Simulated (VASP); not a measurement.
# Co3C2 (an interface model) in VASP: single point with PBEsol+D4

Aim: the single point of Co3C2 (an interface model) with PBEsol+D4.

Everything below comes from runs of VASP 6.6.1. Logs are shortened: lines on timing, memory, paths and dates and some standing lists are left out, and cuts for length are marked.

**1. The crystal as given**

The cell holds a interface, 5 atoms: a = 2.457 Å, b = 2.457 Å, c = 20.845 Å, α = 90.00°, β = 90.00°, γ = 120.00°.

The cell was built by a generator and needn't be a form met in nature.

**2. Single point, PBEsol+D4, collinear spin, typed start**

INCAR

```
SYSTEM = Co3C2
  ALGO = Fast
  DIPOL = 0.5 0.5 0.505
  EDIFF = 1E-6
  ENCUT = 520
  GGA = PS
  IDIPOL = 3
  ISIF = 2
  ISMEAR = 1
  ISPIN = 2
  IVDW = 13
  LASPH = .True.
  LCHARG = .False.
  LDIPOL = .True.
  LMAXMIX = 4
  LORBIT = 11
  LREAL = .False.
  LWAVE = .False.
  MAGMOM = 1.98 1.9 1.73 0 0
  NBANDS = 30
  NELM = 150
  PREC = Accurate
  SIGMA = 0.1
```

KPOINTS

```
k-points
0
Gamma
  15 15 1
  0 0 0
```

POSCAR

```
Co3C2
1.0
    2.4568680495      0.0000000000      0.0000000000
   -1.2284340248      2.1277101446      0.0000000000
    0.0000000000      0.0000000000     20.8454577550
Co C
3 2
Direct
    0.3333333333      0.6666666667      0.3358045711
    0.6666666667      0.3333333333      0.4274610871
    0.3333333333      0.6666666667      0.5205012785
    1.0000000000      0.0000000000      0.6188486281
    0.3333333333      0.6666666667      0.6199308308
```

Potentials or basis: VASP PAW PBE potentials, release 64 (Co, C).

Started as:

```sh
cat potpaw_PBE.64/Co/POTCAR potpaw_PBE.64/C/POTCAR > POTCAR
mpirun -np 1 vasp_std > vasp.out
```

OUTCAR:

```text
SYSTEM = Co3C2
   EDIFF = 1E-6
   ENCUT = 520
   GGA = PS
   ISIF = 2
   ISMEAR = 1
   ISPIN = 2
   IVDW = 13
   LASPH = .True.
   LORBIT = 11
   LREAL = .False.
   NELM = 150
   PREC = Accurate

 ion  position               nearest neighbor table
   1  0.333  0.667  0.336-   2 2.38   2 2.38   2 2.38
   2  0.667  0.333  0.427-   1 2.38   1 2.38   1 2.38   3 2.40   3 2.40   3 2.40
   3  0.333  0.667  0.521-   5 2.07   2 2.40   2 2.40   2 2.40   4 2.49   4 2.49   4 2.49
   4  0.000  0.000  0.619-   5 1.42   5 1.42   5 1.42   3 2.49   3 2.49   3 2.49
   5  0.333  0.667  0.620-   4 1.42   4 1.42   4 1.42   3 2.07

  LATTYP: Found a hexagonal cell.
 ALAT       =     2.4568680495
 C/A-ratio  =     8.4845654447

  Lattice vectors:

 A1 = (   2.4568680495,   0.0000000000,   0.0000000000)
 A2 = (  -1.2284340248,   2.1277101446,   0.0000000000)
 A3 = (   0.0000000000,   0.0000000000,  20.8454577550)

Analysis of symmetry for initial positions (statically):
=====================================================================
 Subroutine PRICEL returns:
 Original cell was already a primitive cell.

 Routine SETGRP: Setting up the symmetry group for a
 hexagonal supercell.

 Subroutine GETGRP returns: Found  6 space group operations
 (whereof  6 operations were pure point group operations)
 out of a pool of 24 trial point group operations.

The static configuration has the point symmetry C_3v.

Analysis of symmetry for dynamics (positions and initial velocities):
=====================================================================
 Subroutine PRICEL returns:
 Original cell was already a primitive cell.

 Routine SETGRP: Setting up the symmetry group for a
 hexagonal supercell.

 Subroutine GETGRP returns: Found  6 space group operations
 (whereof  6 operations were pure point group operations)
 out of a pool of 24 trial point group operations.

The dynamic configuration has the point symmetry C_3v.

Analysis of structural, dynamic, and magnetic symmetry:
=====================================================================
 Subroutine PRICEL returns:
 Original cell was already a primitive cell.

 Routine SETGRP: Setting up the symmetry group for a
 hexagonal supercell.

 Subroutine GETGRP returns: Found  6 space group operations
 (whereof  6 operations were pure point group operations)
 out of a pool of 24 trial point group operations.

The overall configuration has the point symmetry C_3v.

 Subroutine INISYM returns: Found  6 space group operations
 (whereof  6 operations are pure point group operations),
 and found     1 'primitive' translations

----------------------------------------------------------------------------------------

                                     Primitive cell

  volume of cell :     108.9697

  direct lattice vectors                    reciprocal lattice vectors
     2.456868050  0.000000000  0.000000000     0.407022266  0.234994415  0.000000000
    -1.228434025  2.127710145  0.000000000     0.000000000  0.469988829  0.000000000
     0.000000000  0.000000000 20.845457755     0.000000000  0.000000000  0.047972082

  length of vectors
     2.456868050  2.456868050 20.845457755     0.469988829  0.469988829  0.047972082

  position of ions in fractional coordinates (direct lattice)
     0.333333333  0.666666667  0.335804571
     0.666666667  0.333333333  0.427461087
     0.333333333  0.666666667  0.520501278
     0.000000000  0.000000000  0.618848628
     0.333333333  0.666666667  0.619930831

  ion indices of the primitive-cell ions
   primitive index   ion index
                 1           1
                 2           2
                 3           3
                 4           4
                 5           5

----------------------------------------------------------------------------------------

 KPOINTS: k-points

Automatic generation of k-mesh.
 Grid dimensions read from file:
 generate k-points for:   15   15    1

[... 45 lines left out ...]
   k-points           NKPTS =     27   k-points in BZ     NKDIM =     27   number of bands    NBANDS=     30
   number of dos      NEDOS =    301   number of ions     NIONS =      5
   total plane-waves  NPLWV =  51840
   dimension x,y,z NGX =    18 NGY =   18 NGZ =  160
   dimension x,y,z NGXF=    36 NGYF=   36 NGZF=  320
   ions per type =               3   2
   NGX,Y,Z   is equivalent  to a cutoff of  12.18, 12.18, 12.76 a.u.
   NGXF,Y,Z  is equivalent  to a cutoff of  24.36, 24.36, 25.52 a.u.
 SYSTEM =  Co3C2
   PREC   = accura    normal or accurate (medium, high low for compatibility)
   ISTART =      0    job   : 0-new  1-cont  2-samecut
   ICHARG =      2    charge: 1-file 2-atom 10-const
   ISPIN  =      2    spin polarized calculation?
   LNONCOLLINEAR =      F non collinear calculations
   LSORBIT =      F    spin-orbit coupling
   LASPH  =      T    aspherical Exc in radial PAW
   ENCUT  =  520.0 eV  38.22 Ry    6.18 a.u.   4.57  4.57 38.76*2*pi/ulx,y,z
   NELM   =    150;   NELMIN=  2; NELMDL= -5     # of ELM steps
   EDIFF  = 0.1E-05   stopping-criterion for ELM
   LREAL  =      F    real-space projection
   EDIFFG = 0.1E-04   stopping-criterion for IOM
   NSW    =      0    number of steps for IOM
   IBRION =     -1    ionic relax: 0-MD 1-quasi-New 2-CG
   NFREE  =      0    steps in history (QN), initial steepest desc. (CG)
   ISIF   =      2    stress and relaxation
   ISYM   =      2    0-nonsym 1-usesym 2-fastsym
   POTIM  = 0.5000    time-step for ionic-motion
   TEBEG  =    0.0;   TEEND  =   0.0 temperature during run
   PSTRESS=    0.0 pullay stress
   NELECT =      35.0000    total number of electrons
   NUPDOWN=      -1.0000    fix difference up-down
   EMIN   =  10.00;   EMAX   =-10.00  energy-range for DOS
   EFERMI =   0.00;   METHOD = LEGACY
   ISMEAR =     1;   SIGMA  =   0.10  broadening in eV -4-tet -1-fermi 0-gaus
   EFERMI_NEDOS =   21; number of points for ismear=-14 and -15
   IALGO  =     68    algorithm
   IMIX   =      4    mixing-type and parameters
     AMIX     =   0.40;   BMIX     =  1.00
     AMIX_MAG =   1.60;   BMIX_MAG =  1.00
  volume/ion in A,a.u.               =      21.79       147.07
  Fermi-wavevector in a.u.,A,eV,Ry     =   1.121146  2.118659 17.102100  1.256969
  Thomas-Fermi vector in A             =   2.257798
   LORBIT       =     11    0 simple, 1 ext, 2 COOP (PROOUT), +10 PAW based schemes
   GGA     = PS    functional components
   LHFCALC =     F    Hartree Fock is set to
   AEXX    =    0.0000 exact exchange contribution
   IVDW    =    13    specifies the selected vdW correction
   LEPSILON=     F    determine dielectric tensor
   LRPA    =     F    only Hartree local field effects (RPA)
 spin polarized calculation
 RMM-DIIS sequential band-by-band and
 Methfessel and Paxton  Order N= 1 SIGMA  =   0.10
  energy-cutoff  :      520.00
  volume of cell :      108.97
 maximum number of plane-waves:      2978
   NGX =  9   NGY =  9   NGZ = 77

 dipolmoment           0.000000      0.000000      0.067171 electrons x Angstroem

 number of electron      34.9999982 magnetization       4.6808468

 dipolmoment           0.000000      0.000000     -0.044979 electrons x Angstroem

 Free energy of the ion-electron system (eV)
  ---------------------------------------------------
  ext. energy  EPLUGINS =         0.00000000
  ---------------------------------------------------
  free energy    TOTEN  =       -41.02208034 eV

  energy without entropy =      -41.02034320  energy(sigma->0) =      -41.02150129

 E-fermi :   1.6327     XC(G=0):  -6.1067

 val. band max:        1.6314992316   @ k =   0.1333   0.1333   0.0000
 cond. band min:       1.6552814703   @ k =   0.0667   0.0000   0.0000
 fundamental gap:      0.0237822387
 Fermi energy:         1.6326801173

 spin component 1

 k-point     1 :       0.0000    0.0000    0.0000
  band No.  band energies     occupation
      1     -19.1969      1.00000
      2      -8.4223      1.00000
      3      -6.6146      1.00000
      4      -4.4738      1.00000
      5      -3.7612      1.00000
      6      -2.4535      1.00000
[... 757 lines left out ...]
     28      12.2318      0.00000
     29      12.5803      0.00000

 [... further k-points ...]

 spin component 2

 k-point     1 :       0.0000    0.0000    0.0000
  band No.  band energies     occupation
      1     -19.1974      1.00000
      2      -8.4100      1.00000
      3      -6.5441      1.00000
      4      -4.2249      1.00000
      5      -2.9416      1.00000
      6      -2.4169      1.00000
[... 757 lines left out ...]
     28      12.4828      0.00000
     29      12.9030      0.00000

 [... further k-points ...]

 [bands above 29 left out]

------------------------ aborting loop because EDIFF is reached ----------------------------------------

 vacuum level on the upper side and lower side of the slab       (xc-potential included)        -0.873         0.644

  DFT-D4 for vdW energy calculation

  Edisp (eV):   -0.74069

  FORCE on cell =-STRESS in cart. coord.  units (eV):
  Direction    XX          YY          ZZ          XY          YZ          ZX
  --------------------------------------------------------------------------------------
  -------------------------------------------------------------------------------------
  Total       1.42496     1.42496    -0.12168    -0.00000     0.00000    -0.00000
  in kB      20.95120    20.95120    -1.78903    -0.00000     0.00000    -0.00000
  external pressure =       13.37 kB  Pullay stress =        0.00 kB

 VOLUME and BASIS-vectors are now :
 -----------------------------------------------------------------------------
  energy-cutoff  :      520.00
  volume of cell :      108.97
      direct lattice vectors                 reciprocal lattice vectors
     2.456868050  0.000000000  0.000000000     0.407022266  0.234994415  0.000000000
    -1.228434025  2.127710145  0.000000000     0.000000000  0.469988829  0.000000000
     0.000000000  0.000000000 20.845457755     0.000000000  0.000000000  0.047972082

 POSITION                                       TOTAL-FORCE (eV/Angst)
 -----------------------------------------------------------------------------------
     -0.00000      1.41847      7.00000        -0.000000      0.000000      0.033765
      1.22843      0.70924      8.91062         0.000000      0.000000      0.013064
     -0.00000      1.41847     10.85009        -0.000000      0.000000     -0.066798
      0.00000      0.00000     12.90018         0.000000     -0.000000      0.000125
     -0.00000      1.41847     12.92274         0.000000     -0.000000      0.019843
 -----------------------------------------------------------------------------------
    total drift:                                0.000000      0.000000     -0.000464

  FREE ENERGIE OF THE ION-ELECTRON SYSTEM (eV)
  ---------------------------------------------------
  free  energy   TOTEN  =       -41.7627695521 eV

  energy  without entropy=      -41.7610324084  energy(sigma->0) =      -41.76219050

 vacuum level on the upper side and lower side of the slab         5.176         6.742

 total charge

# of ion       s       p       d       tot
------------------------------------------
    1        0.504   0.448   7.269   8.221
    2        0.517   0.598   7.304   8.419
    3        0.477   0.545   7.377   8.399
    4        0.859   1.789   0.000   2.648
    5        0.855   1.836   0.000   2.692
--------------------------------------------------
tot          3.212   5.216  21.950  30.378

 magnetization (x)

# of ion       s       p       d       tot
------------------------------------------
    1       -0.013  -0.038   1.732   1.682
    2       -0.014  -0.053   1.628   1.561
    3       -0.015  -0.043   1.518   1.460
    4        0.004   0.035   0.000   0.040
    5       -0.003  -0.036   0.000  -0.039
--------------------------------------------------
tot         -0.039  -0.135   4.878   4.704
```

Run time: 5.6 min. Hardware: 1 thread of Intel Xeon Platinum 8559C (Emerald Rapids), shared host; peak memory 0.33 GiB.

Results:

```
Free energy                                           : -41.7628 eV
Largest force                                         : 0.067 eV/Å
Band gap on the k mesh                                : none (metal or under the smearing width)
Net moment                                            : 4.68 μB per cell
Site moments                                          : Co +1.68, +1.56, +1.46; C +0.04, -0.04 μB
Valence electrons inside the program's atomic spheres : Co 8.22, 8.42, 8.40; C 2.65, 2.69
Dispersion energy per atom                            : -0.148 eV
```

Forces in eV/Å, atoms in the order of the input:
```
Co   0.000  0.000  0.034
Co   0.000  0.000  0.013
Co   0.000  0.000 -0.067
C    0.000  0.000  0.000
C    0.000  0.000  0.020
```

Levels at points of the mesh, in eV from the Fermi level:
Spin up:
```
           k point  band 18  band 19  band 20  band 21  band 22  band 23
(0.00, 0.00, 0.00)    -1.00    -1.00    -0.72    -0.72    -0.41     2.52
```
Spin down:
| k point | band 11 | band 12 | band 13 | band 14 | band 15 | band 16 | band 17 | band 18 | band 19 | band 20 |
| --- | --- | --- | --- | --- | --- | --- | --- | --- | --- | --- |
| (0.00, 0.00, 0.00) | -1.07 | -1.04 | -1.04 | -0.72 | -0.72 | -0.09 | 0.05 | 0.05 | 0.68 | 0.68 |

Caveat: the PAW data sets were made with another functional, which shifts forces and pressure a little.
